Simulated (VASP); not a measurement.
VASP runs on Tl₂Rh₃S₂ (space group R-3m) share one base input (PBEsol GGA, plane waves, VASP's PBE PAW potentials (set 64)) and change the settings named in each case.

KPOINTS:
```
Regular mesh
0
G
5 5 5
```

File POSCAR:
```
Tl2Rh3S2
1
    2.8478850000     1.6442270000     4.6982070000
   -2.8478850000     1.6442270000     4.6982070000
    0.0000000000    -3.2884540000     4.6982070000
Tl Rh S
2 3 2
Direct
  0.0000000000   0.0000000000   0.0000000000
  0.5000000000   0.5000000000   0.5000000000
  0.5000000000   0.0000000000   0.0000000000
  0.0000000000   0.5000000000   0.0000000000
  0.0000000000   0.0000000000   0.5000000000
  0.7197170000   0.7197170000   0.7197170000
  0.2802830000   0.2802830000   0.2802830000
```

INCAR:
```
LASPH  =  .TRUE.
LWAVE  =  .FALSE.
ENCUT  =  300   ! plane-wave cut-off (eV)
PREC  =  Accurate
LREAL  =  .FALSE.   ! projection in real space or not
EDIFF  =  1E-6   ! SCF stop (eV)
SIGMA  =  0.1   ! width (eV)
GGA  =  PS
LMAXMIX  =  4   ! l cut-off of mixed one-centre charges
NELM  =  100   ! most electronic steps
ISIF  =  2   ! forces and stress, cell fixed
ISMEAR  =  -1
LCHARG  =  .FALSE.
ALGO  =  Normal
SYSTEM  =  Tl2Rh3S2
```

POTCAR, in this order: Tl_d Rh_pv S (PBE.64 set). Program: vasp_std.

| change | E(σ→0) (eV/atom) | pressure (GPa) | largest force (eV/Å) | −TS (eV) |
|---|---|---|---|---|
| base run | -5.8398 | -3.85 | 0.245 | -0.1297 |
| GGA removed, POTCAR Tl_d Rh_pv S (LDA.64 set) | -6.2505 | -6.85 | 0.459 | -0.1301 |
| GGA_COMPAT = .FALSE., LNONCOLLINEAR = .TRUE., LSORBIT = .TRUE., MAGMOM = 0.0 0.0 0.0 0.0 0.0 0.0 0.0 0.0 0.0 0.0 0.0 0.0 0.0 0.0 0.0 0.0 0.0 0.0 0.0 0.0 0.0, program vasp_ncl | -5.9885 | -4.04 | 0.228 | -0.1328 |
| KPOINTS 6×6×6 Γ-centred mesh | -5.8399 | -3.87 | 0.235 | -0.1296 |
 Energies of different potentials or functionals have different zeros.  Unless said otherwise, spin-orbit coupling is left out, though it shifts the bands of the heavy elements here. At 300 eV the pressure can carry a Pulay error.

Left out are runs that ran out of time, are held back, or changed the cell or the kind of run, fixed moments of cells without a moment, rows past the twelfth, gaps on odd meshes, pressures of charged cells and columns that move by less than the noise.

The structure comes from a computed database's Tl2Rh3S2 entry (R-3m); how it stands against other phases isn't given here. The cell was not relaxed at this level, forces remain on its atoms.
